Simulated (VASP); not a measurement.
Output of a VASP run:

OSZICAR:
```
       N       E                     dE             d eps       ncg     rms          rms(c)
DAV:   1     0.193077612912E+03    0.19308E+03   -0.11811E+04  1614   0.174E+03
DAV:   2     0.769845621661E+01   -0.18538E+03   -0.18182E+03  1794   0.378E+02
DAV:   3    -0.129822229773E+02   -0.20681E+02   -0.20360E+02  2006   0.123E+02
DAV:   4    -0.136221200220E+02   -0.63990E+00   -0.63905E+00  2130   0.232E+01
DAV:   5    -0.136401552660E+02   -0.18035E-01   -0.18033E-01  2466   0.366E+00    0.840E+00
DAV:   6    -0.131242252087E+02    0.51593E+00   -0.12778E+00  2391   0.128E+01    0.614E+00
DAV:   7    -0.130994857996E+02    0.24739E-01   -0.31810E-01  2115   0.393E+00    0.194E+00
DAV:   8    -0.130986593342E+02    0.82647E-03   -0.30469E-02  2159   0.185E+00    0.684E-01
DAV:   9    -0.130991739113E+02   -0.51458E-03   -0.26667E-03  2116   0.443E-01    0.149E-01
DAV:  10    -0.130991633827E+02    0.10529E-04   -0.34018E-04  2454   0.165E-01    0.841E-02
DAV:  11    -0.130992263127E+02   -0.62930E-04   -0.10238E-04  1873   0.666E-02    0.232E-02
DAV:  12    -0.130992255718E+02    0.74089E-06   -0.41928E-06  2336   0.161E-02    0.159E-02
DAV:  13    -0.130992282909E+02   -0.27191E-05   -0.55171E-06  1816   0.172E-02    0.470E-03
DAV:  14    -0.130992282636E+02    0.27273E-07   -0.31868E-07  2278   0.375E-03
   1 F= -.13099228E+02 E0= -.13099228E+02  d E =-.779464E-15
```

File OUTCAR:
```
------------------------ aborting loop because EDIFF is reached ----------------------------------------
  FORCE on cell =-STRESS in cart. coord.  units (eV):
  Direction    XX          YY          ZZ          XY          YZ          ZX
  --------------------------------------------------------------------------------------
  Total        0.1853226      0.6763441      0.6803467      0.0000000     -0.5716112      0.0000000
  in kB        3.8148485     13.9224813     14.0048731      0.0000000    -11.7665625      0.0000000
  external PRESSURE =      10.5807343 kB  Pullay stress =       0.0000000 kB
  volume of cell :       77.83
      direct lattice vectors                 reciprocal lattice vectors
     1.851058815 -3.206128203  0.000000000     0.270115674 -0.155951343  0.000000000
     1.851058815  3.206128203  0.000000000     0.270115674  0.155951343  0.000000000
     0.000000000  0.000000000  6.557383309     0.000000000  0.000000000  0.152499854
 POSITION                                       TOTAL-FORCE (eV/Angst)
 -----------------------------------------------------------------------------------
      1.85106      3.00613      0.00000         0.000000      1.187005     -0.078996
      1.85106      1.06871      1.47736         0.000000     -0.786375      0.240915
      1.85106     -1.06871      5.08003         0.000000     -0.400630     -0.161919
 -----------------------------------------------------------------------------------
    total drift:                                0.000000      0.000038      0.000003
  FREE ENERGIE OF THE ION-ELECTRON SYSTEM (eV)
  ---------------------------------------------------
  free  energy   TOTEN  =       -13.0992282636 eV

  energy  without entropy=      -13.0992282636  energy(sigma->0) =      -13.09922826
```
(Selected blocks of OUTCAR.)

### POSCAR
```
SnS2
1
    1.8510588153    -3.2061282031    -0.0000000000
    1.8510588153     3.2061282031     0.0000000000
   -0.0000000000    -0.0000000000     6.5573833090
Sn S
1 2
Direct
  1.0311902687   0.9688097313   0.0000000000
  0.3333330000   0.6666670000   0.2252964818
  0.6666670000   0.3333330000   0.7747035182
```

Reconstruct the remaining input files.

One answer among several that fit: the input of the run itself, PBE GGA, plane waves, VASP's PBE PAW potentials (set 64).

**INCAR**
```
GGA = PE
LCHARG = .FALSE.
LMAXMIX = 4   # l cut-off of mixed one-centre charges
ENCUT = 480
ALGO = Normal   # blocked Davidson
LWAVE = .FALSE.
SYSTEM = SnS2
SIGMA = 0.05   # width (eV)
ISIF = 2   # forces and stress, cell fixed
LREAL = .FALSE.   # projection in real space or not
PREC = Accurate
NELM = 100   # most electronic steps
LASPH = .TRUE.
EDIFF = 1E-7
ISMEAR = 0
```

KPOINTS:
```
Automatic mesh
0
Gamma
6 6 4
```

POTCAR, in this order: Sn_d S (PBE.64 set). Program: vasp_std.

Without a dispersion term in the relaxation, distances and binding between the weakly bound layers, chains or molecules are unreliable, and so is what depends on them.

The compound is SnS2 in the 1T layered structure. This cell was strained or had an atom moved on purpose.
